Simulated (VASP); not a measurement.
**KTlIF: structure and properties in VASP**

Wanted: the relaxed cell of KTlIF and its properties. The steps: rough relaxation of the start cell, relaxing cell and atoms (revPBE), single point with fields (revPBE), bands along the symmetry lines (revPBE), total and projected DOS (revPBE), elastic constants (revPBE), band structure (TB-mBJ), bands along the symmetry lines (r2SCAN), density of states (revPBE), changed input and band structure (revPBE), changed input. The cell is invented: it takes the structure of a Materials Project entry for KNaICl (space group 123 there), with some of its atoms replaced by other elements, volume scaled by an estimate. It may not be a known or stable phase.

Calculated with VASP 6.6.1; revPBE; plane waves and PAW (Tl_d, I, K_sv, F), in the first sound run; inputs show where later runs differ.

**1. Set-up**

Before any relaxation, the start is as follows. It takes space group P4/mmm (No. 123, tetragonal). The conventional cell has a = 4.422 Å, b = 4.422 Å, c = 6.685 Å, α = 90.00°, β = 90.00°, γ = 90.00°. Nearest to Tl lie 4 I at 3.13 Å. I has 4 Tl at 3.13 Å and 2 K at 3.34 Å nearest. Nearest to K lie 4 F at 3.13 Å and 2 I at 3.34 Å. F has 4 K at 3.13 Å nearest. It derives from KNaICl. it takes the structure of a Materials Project entry for KNaICl (space group 123 there), with some of its atoms replaced by other elements, volume scaled by an estimate. Farther neighbours and most contacts between anions are not listed.

As a file:

```xyz
4
Lattice="4.4218 0.0000 0.0000 0.0000 4.4218 0.0000 0.0000 0.0000 6.6851" Properties=species:S:1:pos:R:3 pbc="T T T"
Tl    0.0000    0.0000    0.0000
I     2.2109    2.2109    0.0000
K     2.2109    2.2109    3.3425
F     0.0000    0.0000    3.3425
```

**2. Rough relaxation of the start cell**

The start is only an estimate, so a cheap relaxation brings it near a minimum before any careful run. revPBE by itself binds more weakly than PBE and expands cells; dispersion terms fitted to it are the larger for that.

File INCAR:

```
SYSTEM = KTlIF
PREC = Normal
ENCUT = 520
EDIFF = 1E-05
NELM = 60
ISMEAR = -1
SIGMA = 0.05
LREAL = .FALSE.
ALGO = Fast
GGA = RE
NBANDS = 24
LORBIT = 11
LWAVE = .FALSE.
LCHARG = .FALSE.
KPAR = 2
IBRION = 2
NSW = 40
ISIF = 3
EDIFFG = -0.04
```

File POSCAR:

```
KTlIF
1.0
    4.4217700000      0.0000000000      0.0000000000
    0.0000000000      4.4217700000      0.0000000000
    0.0000000000      0.0000000000      6.6850690000
Tl I K F
1 1 1 1
Direct
    0.0000000000      0.0000000000      0.0000000000
    0.5000000000      0.5000000000      0.0000000000
    0.5000000000      0.5000000000      0.5000000000
    0.0000000000      0.0000000000      0.5000000000
```

File KPOINTS:

```
Automatic mesh
0
Gamma
4 4 3
0 0 0
```

The projector-augmented-wave data sets are Tl_d, I, K_sv and F (PBE family, release 64).

Started as:

```console
mpirun -np 2 vasp_std
```

The log of the run:

```text
[banner, memory and clock lines left out]
running    2 mpi-ranks, on    1 nodes
 distrk:  each k-point on    1 cores,    2 groups
 distr:  one band on    1 cores,    1 groups

 POSCAR found type information on POSCAR TlI K F
 POSCAR found :  4 types and       4 ions
|                                                                             |
|               ----> ADVICE to this user running VASP <----                  |
|                                                                             |
|     You enforced a specific xc type in the INCAR file but a different       |
|     [... a line on the potential file left out ...]
|     I HOPE YOU KNOW WHAT YOU ARE DOING!                                     |
|                                                                             |

 LDA part: xc-table for (Slater+PW92), standard interpolation
 POSCAR, INCAR and KPOINTS ok, starting setup
 FFT: planning ... GRIDC
 FFT: planning ... GRID_SOFT
 FFT: planning ... GRID
 WAVECAR not read
 entering main loop
       N       E                     dE             d eps       ncg     rms          rms(c)
DAV:   1     0.236418714915E+03    0.23642E+03   -0.17117E+04   576   0.130E+03
DAV:   2     0.236398851579E+01   -0.23405E+03   -0.22929E+03   672   0.319E+02
DAV:   3    -0.126810737636E+02   -0.15045E+02   -0.14996E+02   888   0.720E+01
DAV:   4    -0.131852708916E+02   -0.50420E+00   -0.50377E+00   792   0.898E+00
DAV:   5    -0.131941431786E+02   -0.88723E-02   -0.88719E-02   824   0.109E+00    0.849E+00
RMM:   6    -0.113595936328E+02    0.18345E+01   -0.60085E+00   576   0.902E+00    0.406E+00
RMM:   7    -0.113079256352E+02    0.51668E-01   -0.60164E-01   580   0.233E+00    0.261E+00
RMM:   8    -0.112842010241E+02    0.23725E-01   -0.24893E-01   580   0.274E+00    0.371E-01
RMM:   9    -0.112915720796E+02   -0.73711E-02   -0.63496E-02   607   0.891E-01    0.274E-01
RMM:  10    -0.112943244316E+02   -0.27524E-02   -0.11021E-02   609   0.539E-01    0.780E-02
RMM:  11    -0.112947529906E+02   -0.42856E-03   -0.39908E-03   707   0.235E-01    0.465E-02
RMM:  12    -0.112948991094E+02   -0.14612E-03   -0.10272E-03   690   0.141E-01    0.333E-02
RMM:  13    -0.112949280164E+02   -0.28907E-04   -0.36754E-04   642   0.820E-02    0.131E-02
RMM:  14    -0.112949506377E+02   -0.22621E-04   -0.16519E-04   567   0.456E-02    0.112E-02
RMM:  15    -0.112949590290E+02   -0.83913E-05   -0.83460E-05   516   0.342E-02
   1 F= -.11294959E+02 E0= -.11294959E+02  d E =-.112950E+02
 curvature:   0.00 expect dE= 0.000E+00 dE for cont linesearch  0.000E+00
 trial: gam= 0.00000 g(F)=  0.000E+00 g(S)=  0.528E+00 ort = 0.000E+00 (trialstep = 0.100E+01)
 search vector abs. value=  0.528E+00
 bond charge predicted
       N       E                     dE             d eps       ncg     rms          rms(c)
DAV:   1    -0.168190892457E+02   -0.55241E+01   -0.11316E+02   608   0.801E+01    0.181E+01
RMM:   2    -0.122752981504E+02    0.45438E+01   -0.12816E+01   581   0.229E+01    0.483E+00
RMM:   3    -0.117216791396E+02    0.55362E+00   -0.19916E+00   590   0.873E+00    0.426E+00
RMM:   4    -0.116228845942E+02    0.98795E-01   -0.37643E-01   615   0.375E+00    0.255E+00
RMM:   5    -0.116093162744E+02    0.13568E-01   -0.71049E-02   658   0.170E+00    0.545E-01
RMM:   6    -0.116103925577E+02   -0.10763E-02   -0.25178E-02   711   0.875E-01    0.194E-01
RMM:   7    -0.116110150121E+02   -0.62245E-03   -0.57126E-03   752   0.397E-01    0.132E-01
RMM:   8    -0.116112925592E+02   -0.27755E-03   -0.22108E-03   731   0.230E-01    0.397E-02
RMM:   9    -0.116113781197E+02   -0.85560E-04   -0.95677E-04   685   0.140E-01    0.164E-02
RMM:  10    -0.116114327371E+02   -0.54617E-04   -0.44738E-04   625   0.869E-02    0.111E-02
RMM:  11    -0.116114629035E+02   -0.30166E-04   -0.23960E-04   570   0.605E-02    0.584E-03
RMM:  12    -0.116114786661E+02   -0.15763E-04   -0.13067E-04   524   0.442E-02    0.218E-03
RMM:  13    -0.116114880938E+02   -0.94276E-05   -0.76895E-05   454   0.322E-02
   2 F= -.11611488E+02 E0= -.11611488E+02  d E =-.316529E+00
[...]
3 F= -.11615438E+02 E0= -.11615438E+02  d E =-.320479E+00
 curvature:   1.23 expect dE= 0.396E-01 dE for cont linesearch  0.381E-01
 ZBRENT: interpolating
 opt :   1.5379  next Energy=   -11.645790 (dE=-0.351E+00)
 bond charge predicted
       N       E                     dE             d eps       ncg     rms          rms(c)
DAV:   1    -0.127926421009E+02   -0.11772E+01   -0.23393E+01   640   0.344E+01    0.742E+00
RMM:   2    -0.118037801146E+02    0.98886E+00   -0.43771E+00   576   0.122E+01    0.219E+00
RMM:   3    -0.116686886493E+02    0.13509E+00   -0.43561E-01   576   0.413E+00    0.112E+00
RMM:   4    -0.116458295624E+02    0.22859E-01   -0.10240E-01   590   0.211E+00    0.847E-01
RMM:   5    -0.116459437950E+02   -0.11423E-03   -0.36002E-02   645   0.107E+00    0.357E-01
RMM:   6    -0.116447830034E+02    0.11608E-02   -0.86213E-03   709   0.497E-01    0.109E-01
RMM:   7    -0.116451338529E+02   -0.35085E-03   -0.34798E-03   725   0.266E-01    0.104E-01
RMM:   8    -0.116451382923E+02   -0.44394E-05   -0.22343E-03   694   0.209E-01    0.596E-02
RMM:   9    -0.116451084658E+02    0.29827E-04   -0.52158E-04   637   0.100E-01    0.120E-02
RMM:  10    -0.116451341970E+02   -0.25731E-04   -0.23718E-04   583   0.555E-02    0.772E-03
RMM:  11    -0.116451459193E+02   -0.11722E-04   -0.99861E-05   522   0.357E-02    0.374E-03
RMM:  12    -0.116451507461E+02   -0.48267E-05   -0.45942E-05   413   0.242E-02
   4 F= -.11645151E+02 E0= -.11645151E+02  d E =-.350192E+00
 curvature:  -0.98 expect dE=-0.356E-03 dE for cont linesearch -0.140E-03
 trial: gam= 0.00000 g(F)=  0.430E-67 g(S)=  0.365E-03 ort =-0.868E-02 (trialstep = 0.111E+01)
 search vector abs. value=  0.365E-03
 reached required accuracy - stopping structural energy minimisation
```

Run time: 41 s. Hardware: 2 MPI ranks of Intel Xeon Platinum 8259CL at 2.50GHz (Skylake/Cascade Lake), shared host; peak memory 0.4 GiB; 81 s of CPU time.

The logs omit lines about the potential files and the build; timing stands in the text.

From OUTCAR (step 2):

```text
ion  position               nearest neighbor table
   1  0.000  0.000  0.000-   2 3.13   2 3.13   2 3.13   2 3.13
   2  0.500  0.500  0.000-   1 3.13   1 3.13   1 3.13   1 3.13   3 3.34   3 3.34
   3  0.500  0.500  0.500-   2 3.34   2 3.34
   4  0.000  0.000  0.500-

  LATTYP: Found a simple tetragonal cell.
 ALAT       =     4.4217700000
 C/A-ratio  =     1.5118536242

 Subroutine GETGRP returns: Found 16 space group operations
 (whereof 16 operations were pure point group operations)

The static configuration has the point symmetry D_4h.

 Found     12 irreducible k-points:

   k-points           NKPTS =     12   k-points in BZ     NKDIM =     12   number of bands    NBANDS=     24

   dimension x,y,z NGX =    28 NGY =   28 NGZ =   40
   dimension x,y,z NGXF=    56 NGYF=   56 NGZF=   80

   ENCUT  =  520.0 eV  38.22 Ry    6.18 a.u.   8.22  8.22 12.43*2*pi/ulx,y,z

   NELECT =      36.0000    total number of electrons

 k-points in reciprocal lattice and weights: Automatic mesh
   0.00000000  0.00000000  0.00000000       0.021
   0.25000000  0.00000000  0.00000000       0.083
   0.50000000  0.00000000  0.00000000       0.042
   0.25000000  0.25000000  0.00000000       0.083
   0.50000000  0.25000000  0.00000000       0.083
   0.50000000  0.50000000  0.00000000       0.021
   0.00000000  0.00000000  0.33333333       0.042
   0.25000000  0.00000000  0.33333333       0.167
   0.50000000  0.00000000  0.33333333       0.083
   0.25000000  0.25000000  0.33333333       0.167
   0.50000000  0.25000000  0.33333333       0.167
   0.50000000  0.50000000  0.33333333       0.042

 average (electrostatic) potential at core
       1 -88.3739       2 -94.9383       3 -36.6563       4 -75.8196

 E-fermi :   1.2982

 k-point     1 :       0.0000    0.0000    0.0000
  band No.  band energies     occupation
    ...
     14      -1.6737      2.00000
     15      -1.6737      2.00000
     16      -0.6542      2.00000
     17      -0.5640      2.00000
     18      -0.5640      2.00000
     19       4.3170      0.00000
     20       4.5447      0.00000
     21       5.6420      0.00000
     22       6.0636      0.00000
     23       6.0644      0.00000
    ...

 k-point     2 :       0.2500    0.0000    0.0000
  band No.  band energies     occupation
    ...
     14      -1.4099      2.00000
     15      -0.8495      2.00000
     16      -0.7054      2.00000
     17      -0.6045      2.00000
     18      -0.5838      2.00000
     19       4.0281      0.00000
     20       4.0397      0.00000
     21       4.7379      0.00000
     22       4.9744      0.00000
     23       6.7946      0.00000
    ...

 k-point     3 :       0.5000    0.0000    0.0000
  band No.  band energies     occupation
    ...
     14      -1.0897      2.00000
     15      -0.7888      2.00000
     16      -0.7474      2.00000
     17      -0.6101      2.00000
     18       0.0746      2.00000
     19       2.8332      0.00000
     20       3.5989      0.00000
     21       3.7852      0.00000
     22       5.7412      0.00000
     23       6.7889      0.00000
    ...

  Total       -0.0546813     -0.0546813     -0.1557143      0.0000000     -0.0000000      0.0000000
  in kB       -0.5550692     -0.5550692     -1.5806529      0.0000000     -0.0000000      0.0000000
  external PRESSURE =      -0.8969304 kB  Pullay stress =       0.0000000 kB

  energy-cutoff  :      520.00
  volume of cell :      157.83
      direct lattice vectors                 reciprocal lattice vectors
     4.796430776  0.000000000  0.000000000     0.208488363  0.000000000  0.000000000
     0.000000000  4.796430776 -0.000000000     0.000000000  0.208488363  0.000000000
    -0.000000000  0.000000000  6.860665528     0.000000000  0.000000000  0.145758454

 POSITION                                       TOTAL-FORCE (eV/Angst)
 -----------------------------------------------------------------------------------
      0.00000      0.00000      0.00000        -0.000000      0.000000      0.000000
      2.39822      2.39822     -0.00000         0.000000      0.000000      0.000000
      2.39822      2.39822      3.43033        -0.000000      0.000000      0.000000
     -0.00000      0.00000      3.43033         0.000000      0.000000      0.000000
 -----------------------------------------------------------------------------------
    total drift:                               -0.000000      0.000000      0.000000

  FREE ENERGIE OF THE ION-ELECTRON SYSTEM (eV)
  ---------------------------------------------------
  free  energy   TOTEN  =       -11.6451507461 eV

  energy  without entropy=      -11.6451507460  energy(sigma->0) =      -11.64515075

 reached required accuracy - stopping structural energy minimisation

 total charge
# of ion       s       p       d       tot
------------------------------------------
    1        1.321   0.140   9.668  11.129
    2        1.504   2.839   0.007   4.350
    3        1.953   5.600   0.012   7.566
    4        1.745   4.295   0.000   6.040
--------------------------------------------------
tot          6.524  12.874   9.687  29.086

[... 3 further parts left out ...]
```

CONTCAR:

```
KTlIF
   1.00000000000000
     4.7964307763430991    0.0000000000000000    0.0000000000000000
     0.0000000000000000    4.7964307763430991   -0.0000000000000000
    -0.0000000000000000    0.0000000000000000    6.8606655277192381
  Tl              I               K               F
     1     1     1     1
Direct
     0.0000000000000000    0.0000000000000000    0.0000000000000000
     0.5000000000000000    0.5000000000000000    0.0000000000000000
     0.5000000000000000    0.5000000000000000    0.5000000000000000
     0.0000000000000000    0.0000000000000000    0.5000000000000000
```

The gap is read on the k-mesh alone, so it is an upper bound where the band edges lie off the mesh. This relaxation is a rough one on cheap settings, only to bring the start near its minimum. The PAW data sets were made with PBE, which is usual practice but a small mismatch for other functionals. After so large a change of volume the plane waves of the start cell no longer fit, so the final stress carries a basis-set error. The run keeps the 16 symmetry operations of its start, so it cannot find a distortion of lower symmetry.

Step by step:

```csv
step,energy less that of the first step (eV),largest force (eV/Å),pressure (GPa),volume (Å³)
1,0.0000,0.0000,4.31,130.71
2,-0.3165,0.0000,1.05,147.99
3,-0.3205,0.0000,-0.89,166.84
4,-0.3502,0.0000,-0.09,157.83
```

```csv
"conventional cell, symmetrised",before,after,change
a (Å),4.422,4.796,+8.5 %
b (Å),4.422,4.796,+8.5 %
c (Å),6.685,6.861,+2.6 %
volume (Å³/atom),32.68,39.46,+20.8 %
```

The relaxed structure:

```xyz
4
Lattice="4.7964 0.0000 0.0000 0.0000 4.7964 0.0000 0.0000 0.0000 6.8607" Properties=species:S:1:pos:R:3 pbc="T T T"
Tl    0.0000    0.0000    0.0000
I     2.3982    2.3982    0.0000
K     2.3982    2.3982    3.4303
F     0.0000    0.0000    3.4303
```

A gap read on the k-mesh alone can miss the band edges.

This step gave:

```
electrons                       : 36
bands                           : 24
irreducible k-points            : 12
symmetry operations             : 16
free energy (TOTEN)             : -11.65 eV
Fermi energy                    : 1.298 eV
pressure                        : -0.08969 GPa
metallic                        : no
valence top at k                : 0.5, 0, 0.3333
conduction bottom at k          : 0.5, 0, 0
least direct gap at k           : 0.5, 0, 0.3333
SCF cycles over all ionic steps : 54
gap on the k-mesh               : 2.696 eV
least direct gap on the k-mesh  : 2.697 eV
```

It ends with forces that vanish by symmetry and a pressure of -0.09 GPa.

[end of part 1 of 6]

[Lines on the potential files, build, host, timing and source positions are cut from VASP's logs without a mark.]

[Logs are printed without paths, hosts, clocks, repeated set-up lines and the standing remarks that a program may print on its own settings, such as how far it seeks lower states.]

[Hosts, paths, dates, database ids (printed as entryN), source tags and the programs' standing remarks are cut or masked in the printed files.]

[A measured line is paired with the nearest computed mode of its activity, which favours agreement.]

[In band tables of VASP the shares of atoms and orbitals are scaled to a sum of 1 inside the atoms' spheres.]
